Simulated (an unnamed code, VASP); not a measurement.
# ZrSe2 in two plane-wave programs

One calculation is typed for both programs; each brings its own data sets. How far apart do they land? Of the first pair: The structure shown is the start of the unnamed-code relaxation below; VASP solves that cell, so the two are compared at the walk's first step.

Main program and level: unnamed code; plane waves, with VASP 6.6.1 beside it; PBE with D3(BJ).

**1. Set-up**

The cell holds 6 atoms: 2 Zr and 4 Se. Its edges and angles: a = 3.790 Å, b = 3.790 Å, c = 46.000 Å, α = 90.0°, β = 90.0°, γ = 120.0°. Vacuum lies along c.

**2. The unnamed code: relaxation, PBE with D3(BJ)**

The unnamed code runs on its PAW soft_1 files.

The two programs are compared at the cell with which this relaxation starts, whose forces are those of its first step.

Input file input.yaml:

```yaml
crystal:
  lattice:
    - [3.79, 0.0, 0.0]
    - [-1.895, 3.2822362803, 0.0]
    - [0.0, 0.0, 46.0]
  atoms:
    - { symbol: Zr, position: [0.0, 0.0, 0.4319565218] }
    - { symbol: Se, position: [0.3333333333, 0.6666666667, 0.4663043478] }
    - { symbol: Se, position: [0.6666666667, 0.3333333333, 0.3976086956] }
    - { symbol: Zr, position: [0.0, 0.0, 0.5680434782] }
    - { symbol: Se, position: [0.6666666667, 0.3333333333, 0.6023913044] }
    - { symbol: Se, position: [0.3333333333, 0.6666666667, 0.5336956522] }
  periodic: [true, true, false]
kpoints:
  mp_grid: { grid: [6, 6, 1] }
hamiltonian:
  xc: pbe
  dispersion: d3bj
  pseudopotentials: { kind: paw, paw: { folder: soft_1 } }
scf:
  occupations: { method: fermi_dirac, width: 0.02 }
relax:
  f_tol: 0.01
  max_steps: 100
  cell: {}
```

Command:

```sh
$ dft run input.yaml --threads 4 --pin off --max-ram 17510MiB --backend cpu --events-out ev --progress --plain --runs-dir out
```

Numbers of over 12 decimals in the logs are rounded to 6 here.

Output:

```text
Engine: dft, aarch64-unknown-linux-gnu
Pseudopotentials: kind: paw
Pseudopotential: Zr, paw, valence charge 12, recommended cutoff 420 eV (normal), soft_1/Zr.paw
Pseudopotential: Se, paw, valence charge 16, recommended cutoff 420 eV (normal), soft_1/Se.paw
Functional definition: PBE
  parameter kappa = 0.804
  parameter beta = 0.066725
  exchange = pbe_x(kappa = kappa, mu = beta*pi^2/3)
  correlation = pbe_c(beta = beta)
Crystal: 6 atoms, lattice volume = 572.225 Å³
Basis set: ecut = 420 eV, 11205 PW (Γ), exchange–correlation on 54×54×640 points (8 copies of the dense FFT grid, shifted against one another)
Bands: 53, of which v1, the nominal top of the filled ones, is band 44 counted from 1 (43 counted from 0)
Symmetry: 12 space group operations
Space group: P-6m2 (ITA 187), of the structure as read, at distance tolerance 8.3e-5 Å
k-points: 7 of 36 (time reversal used)
Non-local potential: Zr, projectors of the file, l = 0: 3, l = 1: 2, l = 2: 2, l = 3: 1
Non-local potential: Se, projectors of the file, l = 0: 2, l = 1: 2, l = 2: 3, l = 3: 1
PAW form: soft (Blöchl's): semilocal exchange-correlation on the pseudo side does not see the compensation charge
PAW one-centre angular grid: Zr, 590 points (default); XC on 64 Gauss nodes
PAW one-centre angular grid: Se, 590 points (default); XC on 64 Gauss nodes
Initial density: superposition of atomic densities (neutral atoms: chi_scale 0, normalization atom)
Initial wavefunctions: pseudopotential atomic-orbital guess
Functional: x = pbe(κ = 0.804, μ = 0.219515), c = pbe(β = 0.066725)
SCF iter   1: F=—  HF=-30254.902950 eV  |F-HF|=—  |Δ(HF+E_count)|=         —  Δρ=1.97e-2  dr2=3.45e0  ethr=3.10e-3  ⟨swp⟩=12.7  Hψ=1906  notcnv=0
preconditioner: auto → Resta (q_TF=auto, 1.997 Å⁻¹)  ε∞=2.2  [insulator: Δε(μ)=0.884 eV  Ē_g=8.160 eV  σ=0.020 eV  W_gap=1.00  n_scr=82 (ndim 8)  ℏωp=8.8 eV  f_vac=0.714  D(μ)=0.00/eV (n_scr^D=0)  ε∞_Penn≈2.2  vacuum switching on, ρ_ref=4.8e-3 e/Å³]
SCF iter   2: F=—  HF=-30254.044411 eV  |F-HF|=—  |Δ(HF+E_count)|=   8.59e-1  Δρ=8.37e-3  dr2=6.60e-1  ethr=3.10e-3  ⟨swp⟩=4.4  Hψ=828  notcnv=0  defer=21
preconditioner: auto → LDOS  [insulator: Δε(μ)=0.206 eV  Ē_g=7.539 eV  σ=0.020 eV  W_gap=0.99  n_scr=82 (ndim 8)  ℏωp=8.8 eV  f_vac=0.715  D(μ)=0.08/eV (n_scr^D=2)  ε∞_Penn≈2.4  β→1.0]
SCF iter   3: F=—  HF=-30254.161096 eV  |F-HF|=—  |Δ(HF+E_count)|=   1.17e-1  Δρ=6.41e-3  dr2=1.12e0  ethr=7.50e-4  ⟨swp⟩=5.0  Hψ=894  notcnv=0  defer=21
SCF iter   4: F=—  HF=-30253.960197 eV  |F-HF|=—  |Δ(HF+E_count)|=   2.01e-1  Δρ=1.63e-3  dr2=3.60e-2  ethr=7.50e-4  ⟨swp⟩=4.0  Hψ=639  notcnv=0  defer=23
SCF iter   5: F=—  HF=-30253.956190 eV  |F-HF|=—  |Δ(HF+E_count)|=   4.01e-3  Δρ=4.85e-4  dr2=9.20e-3  ethr=4.09e-5  ⟨swp⟩=3.1  Hψ=627  notcnv=0  defer=23
SCF iter   6: F=—  HF=-30253.955386 eV  |F-HF|=—  |Δ(HF+E_count)|=   8.04e-4  Δρ=1.81e-4  dr2=1.43e-4  ethr=1.05e-5  ⟨swp⟩=3.0  Hψ=589  notcnv=0  defer=23
SCF iter   7: F=—  HF=-30253.955440 eV  |F-HF|=—  |Δ(HF+E_count)|=   5.44e-5  Δρ=6.73e-5  dr2=1.46e-5  ethr=1.62e-7  ⟨swp⟩=3.6  Hψ=745  notcnv=0  defer=23
SCF iter   8: F=—  HF=-30253.955529 eV  |F-HF|=—  |Δ(HF+E_count)|=   8.92e-5  Δρ=9.99e-6  dr2=3.90e-7  ethr=1.66e-8  ⟨swp⟩=2.7  Hψ=596  notcnv=0  defer=23
SCF iter   9: F=-30253.955530 eV  HF=-30253.955530 eV  |F-HF|=1.90e-8  |Δ(HF+E_count)|=   2.98e-7  Δρ=2.85e-6  dr2=5.12e-8  ethr=1.14e-10  ⟨swp⟩=7.0  Hψ=1714  notcnv=0
SCF 1 converged in 9 iterations: F = -30253.955530 eV  dr2 = 5.12e-8
  greatest PAW one-centre occupation: 1.000 electrons in one spin orbital (limit 2), on the Se atom at site 5 (counted from 0), in its partial waves of l = 2
relax step   1: F+E_penalty+E_count = -30253.95552974 eV  Δ(F+E_penalty+E_count) = +0.000e0 eV  max|allowed force component| = 3.903e-1 eV/Å  Δτ_max = 0.0000 Å  P = -1.754 N/m  Ω = 572.225 Å³  fix = [c, alpha, beta]  reactions: c +0.000 N/m  (9 SCF iters, dr2 threshold 1.00e-7 eV, accepted)
[...]
relax step   5: F+E_penalty+E_count = -30254.01172448 eV  Δ(F+E_penalty+E_count) = -1.511e-3 eV  max|allowed force component| = 1.431e-2 eV/Å  Δτ_max = 0.0075 Å  P = -0.123 N/m  Ω = 563.385 Å³  energy of the carried Pulay correction = +1.221e-4 eV  fix = [c, alpha, beta]  reactions: c -0.000 N/m  (7 SCF iters, dr2 threshold 1.61e-7 eV, accepted)
[...]
relax step   6: F+E_penalty+E_count = -30254.01182461 eV  Δ(F+E_penalty+E_count) = -1.001e-4 eV  max|allowed force component| = 5.445e-4 eV/Å  Δτ_max = 0.0018 Å  P = -0.000 N/m  Ω = 562.537 Å³  energy of the carried Pulay correction = +1.339e-4 eV  fix = [c, alpha, beta]  reactions: c -0.000 N/m  (6 SCF iters, dr2 threshold 1.28e-8 eV, accepted)
[...]
relax step   7: F+E_penalty+E_count = -30254.01169060 eV  Δ(F+E_penalty+E_count) = +1.340e-4 eV  max|allowed force component| = 6.140e-4 eV/Å  Δτ_max = 0.0000 Å  P = +0.000 N/m  Ω = 562.537 Å³  fix = [c, alpha, beta]  reactions: c +0.000 N/m  stress off target by 4.77e-4 N/m on what of the cell is left free  SCF on the basis re-selected at this cell (its energy is not comparable with the rows above)  (7 SCF iters)
basis re-selected at this cell: Δ(F+E_penalty+E_count) = +1.340e-4 eV, ΔP = +0.001 N/m vs the last step (what re-selecting the basis moved, of the pressure what is left beyond the Pulay correction that the steps carried, after the strain that the cell walked since its last selection, with what the two solves' SCF thresholds leave and, on support functions, any second-order correction that the steps lacked; it is no m [...]
SCF converged after 7 iterations
Free energy (F): -30254.011691 eV
Harris-Foulkes:  -30254.011691 eV  (|F-HF|=7.82e-10)
Internal energy: -30254.011620 eV  (E = F + TS)
E sigma→0 (E₀):  -30254.011655 eV
Entropy (-TS):   -0.000070 eV (-0.012 meV/atom)
Fermi energy:    -5.402018 eV
--- Per-component energies (eV) ---
  E_band       = -3048.071642
  E_kinetic    = 1075.175212
  E_local      = -433738.863812  (includes V_loc(G=0)·N_el)
  E_nonlocal   = -1272.445614
  E_hartree    = 216278.477344
  E_xc         = -652.005257
  E_vxc        = -729.749582  (∫ρ·V_xc dr)
  E_paw        = -14446.557179  (= ΣΔE_a)
  E_vpaw       = -939.140780  (= ΣTr[D̂ρ^β])
  E_aug_tail   = -0.001555  (compensation charges beyond the density's cutoff)
  E_ewald      = 202504.099087
  E_disp       = -1.889846  (pairwise vdW)
  E_smearing   = -0.000070  (= −TS)
  E_closure    = -0.000000  (closes the sum)
  Σ components = -30254.011691   (vs F -30254.011691, Δ=0.00e0)
--- Forces (eV/Å), atoms counted from 1 ---
  atom   1  Zr     0.00000000     0.00000000     0.00008345
  atom   2  Se    -0.00000000     0.00000000     0.00061402
  atom   3  Se    -0.00000000    -0.00000000    -0.00050309
  atom   4  Zr     0.00000000     0.00000000    -0.00008345
  atom   5  Se    -0.00000000    -0.00000000     0.00050309
  atom   6  Se    -0.00000000     0.00000000    -0.00061402
  max |Σ_I F_I| component: 1.27e-17 eV/Å
--- 2D stress c σ (N/m, compression-positive) ---
        0.000477       0.000000       0.000000
        0.000000       0.000477       0.000000
        0.000000       0.000000       0.000000
  P = ½ c Tr σ = 0.0005 N/m
--- Relaxed structure (6 steps of the walk, 6 accepted, 1 SCFs on fresh bases) ---
  F+E_penalty+E_count = -30254.01169060 eV   max|allowed force component| = 6.140e-4 eV/Å   (the final SCF, on the basis selected at the relaxed cell)
  cell:  # Å, volume = 562.5368 Å³
    - [3.757779, -3.577239772593171e-18, 0]
    - [-1.878890, 3.254332, 0]
    - [0, 0, 46.0]
  atoms:
    - { symbol: Zr, position: [0, 0, 0.428039] }
    - { symbol: Se, position: [0.333333, 0.666667, 0.462483] }
    - { symbol: Se, position: [0.666667, 0.333333, 0.393428] }
    - { symbol: Zr, position: [0, 0, 0.571961] }
    - { symbol: Se, position: [0.666667, 0.333333, 0.606572] }
    - { symbol: Se, position: [0.333333, 0.666667, 0.537517] }
```

The job ended after 32 s (4 threads of Arm Neoverse V1, shared host; peak memory 0.99 GiB).

**3. VASP: single point, PBE with D3(BJ), start cell, pair 1**

The same cell, functional, mesh and smearing now go to VASP, with its own data sets.

Lines of VASP's logs that name or quote its potential files are left out.

Input file INCAR:

```
SYSTEM = ZrSe2
PREC = Accurate
ENCUT = 400
EDIFF = 1E-06
NELM = 120
ISMEAR = -1
SIGMA = 0.02
LREAL = .FALSE.
ALGO = Normal
GGA = PE
IVDW = 12
NBANDS = 30
LASPH = .TRUE.
LORBIT = 11
LWAVE = .FALSE.
LCHARG = .FALSE.
ISIF = 2
LDIPOL = .TRUE.
IDIPOL = 3
DIPOL = 0.5 0.5 0.5
LVHAR = .TRUE.
GGA_COMPAT = .FALSE.
EFERMI = MIDGAP
NELMDL = -8
KPAR = 2
```

Input file POSCAR:

```
ZrSe2
1.0
    3.7900000000      0.0000000000      0.0000000000
   -1.8950000000      3.2822360000      0.0000000000
    0.0000000000      0.0000000000     46.0000000000
Zr Se
2 4
Direct
    0.0000000000      0.0000000000      0.4319565217
    0.0000000000      0.0000000000      0.5680434783
    0.3333334349      0.6666668698      0.4663043478
    0.6666667174      0.3333334349      0.3976086957
    0.6666667174      0.3333334349      0.6023913043
    0.3333334349      0.6666668698      0.5336956522
```

Input file KPOINTS:

```
Automatic mesh
0
Gamma
6 6 1
0 0 0
```

The projector-augmented-wave data sets are Zr_sv and Se (PBE family, release 64).

Command:

```sh
$ mpirun -np 2 vasp_std
```

Output:

```text
[banner, memory and clock lines left out]
running    2 mpi-ranks, on    1 nodes
 distrk:  each k-point on    1 cores,    2 groups
 distr:  one band on    1 cores,    1 groups

 POSCAR found type information on POSCAR ZrSe
 POSCAR found :  2 types and       6 ions
 LDA part: xc-table for (Slater+PW92), standard interpolation
 POSCAR, INCAR and KPOINTS ok, starting setup
 FFT: planning ... GRIDC
 FFT: planning ... GRID_SOFT
 FFT: planning ... GRID
 WAVECAR not read
 entering main loop
       N       E                     dE             d eps       ncg     rms          rms(c)
DAV:   1     0.401836508013E+03    0.40184E+03   -0.17253E+04   524   0.980E+02
DAV:   2     0.967548794737E+01   -0.39216E+03   -0.38286E+03   620   0.258E+02
DAV:   3    -0.389733182627E+02   -0.48649E+02   -0.48375E+02   592   0.881E+01
DAV:   4    -0.422437927687E+02   -0.32705E+01   -0.32602E+01   690   0.187E+01
DAV:   5    -0.423024747448E+02   -0.58682E-01   -0.58642E-01   578   0.249E+00
DAV:   6    -0.423040503911E+02   -0.15756E-02   -0.15754E-02   624   0.418E-01
DAV:   7    -0.423041107737E+02   -0.60383E-04   -0.60381E-04   626   0.674E-02
DAV:   8    -0.423041141154E+02   -0.33417E-05   -0.33413E-05   552   0.143E-02    0.182E+01
DAV:   9    -0.391169947625E+02    0.31871E+01   -0.12256E+01   450   0.154E+01    0.744E+00
DAV:  10    -0.389983619439E+02    0.11863E+00   -0.13475E+00   586   0.495E+00    0.273E+00
DAV:  11    -0.390093661454E+02   -0.11004E-01   -0.18409E-01   554   0.178E+00    0.858E-01
DAV:  12    -0.390093263379E+02    0.39808E-04   -0.15144E-02   504   0.758E-01    0.305E-01
DAV:  13    -0.390088977693E+02    0.42857E-03   -0.31178E-03   558   0.310E-01    0.117E-01
DAV:  14    -0.390088178489E+02    0.79920E-04   -0.14917E-04   602   0.713E-02    0.436E-02
[...]
DAV:  20    -0.390091252996E+02   -0.29250E-04   -0.21874E-06   336   0.512E-03    0.264E-03
DAV:  21    -0.390091532898E+02   -0.27990E-04   -0.87703E-07   302   0.301E-03    0.189E-03
DAV:  22    -0.390091764115E+02   -0.23122E-04   -0.98816E-07   316   0.292E-03    0.622E-04
DAV:  23    -0.390091891358E+02   -0.12724E-04   -0.35545E-07   280   0.163E-03    0.515E-04
DAV:  24    -0.390091964960E+02   -0.73603E-05   -0.23095E-07   280   0.112E-03    0.432E-04
DAV:  25    -0.390091995128E+02   -0.30168E-05   -0.65130E-08   246   0.762E-04    0.167E-04
DAV:  26    -0.390092016079E+02   -0.20951E-05   -0.60919E-08   236   0.604E-04    0.106E-04
DAV:  27    -0.390092025523E+02   -0.94438E-06   -0.34335E-08   246   0.400E-04
   1 F= -.40929221E+02 E0= -.40929203E+02  d E =-.365659E-04
```

OUTCAR, selected parts (step 3):

```text
ion  position               nearest neighbor table
   1  0.000  0.000  0.432-   4 2.70   3 2.70   3 2.70   4 2.70   4 2.70   3 2.70
   2  0.000  0.000  0.568-   5 2.70   6 2.70   6 2.70   5 2.70   5 2.70   6 2.70
   3  0.333  0.667  0.466-   1 2.70   1 2.70   1 2.70
   4  0.667  0.333  0.398-   1 2.70   1 2.70   1 2.70
   5  0.667  0.333  0.602-   2 2.70   2 2.70   2 2.70
   6  0.333  0.667  0.534-   2 2.70   2 2.70   2 2.70

  LATTYP: Found a hexagonal cell.
 ALAT       =     3.7900000000
 C/A-ratio  =    12.1372031662

 Subroutine GETGRP returns: Found 12 space group operations
 (whereof 12 operations were pure point group operations)

The static configuration has the point symmetry D_3h.

 Found      7 irreducible k-points:

   k-points           NKPTS =      7   k-points in BZ     NKDIM =      7   number of bands    NBANDS=     30

   dimension x,y,z NGX =    28 NGY =   28 NGZ =  300
   dimension x,y,z NGXF=    56 NGYF=   56 NGZF=  600

   ENCUT  =  400.0 eV  29.40 Ry    5.42 a.u.   6.18  6.18 75.01*2*pi/ulx,y,z

   NELECT =      48.0000    total number of electrons

 k-points in reciprocal lattice and weights: Automatic mesh
   0.00000000  0.00000000  0.00000000       0.028
   0.16666667  0.00000000  0.00000000       0.167
   0.33333333  0.00000000  0.00000000       0.167
   0.50000000  0.00000000  0.00000000       0.083
   0.16666667  0.16666667  0.00000000       0.167
   0.33333333  0.16666667  0.00000000       0.333
   0.33333333  0.33333333  0.00000000       0.056

 dipolmoment           0.000000      0.000000     -0.000000 electrons x Angstroem

 average (electrostatic) potential at core
       1 -87.3941       2 -87.3941       3 -60.6117       4 -60.4685       5 -60.4685
       6 -60.6117

 E-fermi :  -2.7906

 k-point     1 :       0.0000    0.0000    0.0000
  band No.  band energies     occupation
    ...
     20      -3.3879      2.00000
     21      -3.1163      2.00000
     22      -3.1163      2.00000
     23      -2.9284      1.99797
     24      -2.9284      1.99797
     25      -1.8633      0.00000
     26      -1.8633      0.00000
     27      -1.8498      0.00000
     28      -1.8498      0.00000
     29      -1.4533      0.00000
    ...

 k-point     2 :       0.1667    0.0000    0.0000
  band No.  band energies     occupation
    ...
     20      -4.5099      2.00000
     21      -4.1804      2.00000
     22      -3.7434      2.00000
     23      -3.6021      2.00000
     24      -3.1099      2.00000
     25      -1.9669      0.00000
     26      -1.8129      0.00000
     27      -1.1613      0.00000
     28      -1.0908      0.00000
     29      -0.9554      0.00000
    ...

 k-point     3 :       0.3333    0.0000    0.0000
  band No.  band energies     occupation
    ...
     20      -5.3024      2.00000
     21      -4.5382      2.00000
     22      -4.1508      2.00000
     23      -4.0027      2.00000
     24      -3.6649      2.00000
     25      -2.4484      0.00000
     26      -2.1201      0.00000
     27      -0.5731      0.00000
     28      -0.5180      0.00000
     29      -0.4054      0.00000
    ...

 Edisp (eV)   -1.92002

  Total      -1.34078    -1.34078     0.67495     0.00000     0.00000    -0.00000
  in kB      -3.75405    -3.75405     1.88981     0.00000     0.00000    -0.00000
  external pressure =       -1.87 kB  Pullay stress =        0.00 kB

  energy-cutoff  :      400.00
  volume of cell :      572.23
      direct lattice vectors                 reciprocal lattice vectors
     3.790000000  0.000000000  0.000000000     0.263852243  0.152335176  0.000000000
    -1.895000000  3.282236000  0.000000000     0.000000000  0.304670353  0.000000000
     0.000000000  0.000000000 46.000000000     0.000000000  0.000000000  0.021739130

 POSITION                                       TOTAL-FORCE (eV/Angst)
 -----------------------------------------------------------------------------------
      0.00000      0.00000     19.87000        -0.000000      0.000000      0.053591
      0.00000      0.00000     26.13000        -0.000000      0.000000     -0.053591
      0.00000      2.18816     21.45000         0.000000     -0.000000     -0.372011
      1.89500      1.09408     18.29000        -0.000000      0.000000      0.006049
      1.89500      1.09408     27.71000        -0.000000      0.000000     -0.006049
      0.00000      2.18816     24.55000         0.000000      0.000000      0.372011
 -----------------------------------------------------------------------------------
    total drift:                                0.000000     -0.000721      0.000000

  FREE ENERGIE OF THE ION-ELECTRON SYSTEM (eV)
  ---------------------------------------------------
  free  energy   TOTEN  =       -40.9292210334 eV

  energy  without entropy=      -40.9291844674  energy(sigma->0) =      -40.92920275

 vacuum level on the upper side and lower side of the slab         2.666         2.666

 total charge
# of ion       s       p       d       tot
------------------------------------------
    1        2.166   6.007   1.452   9.625
    2        2.166   6.007   1.452   9.625
    3        1.465   2.400   0.030   3.895
    4        1.461   2.402   0.026   3.889
    5        1.461   2.402   0.026   3.889
    6        1.465   2.400   0.030   3.895
--------------------------------------------------
tot         10.185  21.618   3.015  34.818

[... 3 further parts left out ...]
```

**4. Comparison**

Known differences besides the potentials themselves: the unnamed code cuts the interaction across the vacuum, VASP repeats the sheet with a dipole correction (LDIPOL); the data sets hold 88 valence electrons in the unnamed code (on its PAW soft_1 files) and 48 in VASP; the cutoff is 420 eV in the unnamed code and 400 eV in VASP. Total energies have different zeros and are not compared.

Forces (eV/Å; atoms numbered as in POSCAR):

```
atom       unnamed x, y, z          VASP x, y, z
 Zr1   0.000, 0.000, 0.054   0.000, 0.000, 0.054
 Zr2  0.000, 0.000, -0.054  0.000, 0.000, -0.054
 Se3  0.000, 0.000, -0.390  0.000, 0.000, -0.372
 Se4   0.000, 0.000, 0.024   0.000, 0.000, 0.006
 Se5  0.000, 0.000, -0.024  0.000, 0.000, -0.006
 Se6   0.000, 0.000, 0.390   0.000, 0.000, 0.372
```

The forces differ by 8.5 meV/Å r.m.s., which is 6.8 % of the r.m.s. force of 0.125 eV/Å (both taken over all components). Where the cell holds vacuum, a pressure given here is an average over it and none of the material.

**5. The unnamed code: relaxation, PBE with D3(BJ)**

This run makes the geometry at which the two programs are then compared.

The structure compared here is the end of the unnamed-code relaxation.

This is the run of step 2 again, met here at its other cell.

[end of part 1 of 2]

[Lines on the potential files, build, host, timing and source positions are cut from VASP's logs without a mark.]

[Logs are printed without paths, hosts, clocks, repeated set-up lines and the standing remarks that a program may print on its own settings, such as how far it seeks lower states.]

[Hosts, paths, dates, database ids (printed as entryN), source tags and the programs' standing remarks are cut or masked in the printed files.]

[VASP runs that did not converge can be left out without a line of their own.]
